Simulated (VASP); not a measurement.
Data:

```
CELL_PARAMETERS angstrom
      1.69195    -2.93055     0.00000
      1.69195     2.93055     0.00000
      0.00000     0.00000     5.49335
ATOMIC_POSITIONS crystal
  Tl 0.33333 0.66667 0.25000
  Tl 0.66667 0.33333 0.75000
```

Method: LDA (Ceperley-Alder, Perdew-Zunger), VASP's LDA PAW potentials (set 64) (plane waves; VASP). Run with 500 eV cut-off, 12×12×7 Γ-centred mesh, first-order Methfessel-Paxton smearing of 0.10 eV, potentials Tl_d.

The ions, cell shape and volume are relaxed. Which structure does the run end with?

```
CELL_PARAMETERS angstrom
      1.72896    -2.99464     0.00000
      1.72896     2.99464     0.00000
      0.00000     0.00000     5.30070
ATOMIC_POSITIONS crystal
  Tl 0.33333 0.66667 0.25000
  Tl 0.66667 0.33333 0.75000
```
Space group P6_3/mmc (194), at a tolerance of 0.03 Å.

How do energy and volume change from the first to the last step?

The energy (σ→0) changes by -5.7 meV/atom and the volume by +0.8 %, in 6 ionic steps.

The compound is Tl in the hcp structure. This run relaxes it without spin–orbit coupling, which is strong in Tl's 6p states and can shift the cell's shape. Symmetry was kept, so distortions that lower it aren't found.
